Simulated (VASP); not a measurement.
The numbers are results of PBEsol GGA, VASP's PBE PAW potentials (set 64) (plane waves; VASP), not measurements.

The input files of a VASP run:

File KPOINTS:
```
K-points
0
G
11 11 11
```

INCAR:
```
SYSTEM = Na2O
PREC = Accurate
ENCUT = 520
EDIFF = 1E-7
NELM = 100
ALGO = Normal
LREAL = .FALSE.
LASPH = .TRUE.
ISMEAR = 0
SIGMA = 0.01
GGA = PS
LWAVE = .FALSE.
LCHARG = .FALSE.
LOPTICS = .TRUE.
NBANDS = 42
NEDOS = 1001
CSHIFT = 0.1
```

POSCAR:
```
Na2O
1
    0.0000000000     2.7658664290     2.7658664290
    2.7658664290    -0.0000000000     2.7658664290
    2.7658664290     2.7658664290     0.0000000000
Na O
2 1
Direct
  0.2500000000   0.2500000000   0.2500000000
  0.7500000000   0.7500000000   0.7500000000
  0.0000000000   0.0000000000   0.0000000000
```

POTCAR, in this order: Na_pv O (PBE.64 set). Program: vasp_std.

### Question
What will the output report for the number of irreducible k-points (NKPTS), largest plane-wave count, number of space-group operations, FFT grid (NGX, NGY, NGZ)?

### Answer

```json
{
 "number of irreducible k-points (NKPTS)": "56",
 "largest_plane_wave_count": "1159",
 "number_of_space_group_operations": "48",
 "FFT grid (NGX, NGY, NGZ)": "30 × 30 × 30"
}
```

The compound is Na2O in the antifluorite structure. It was relaxed first.
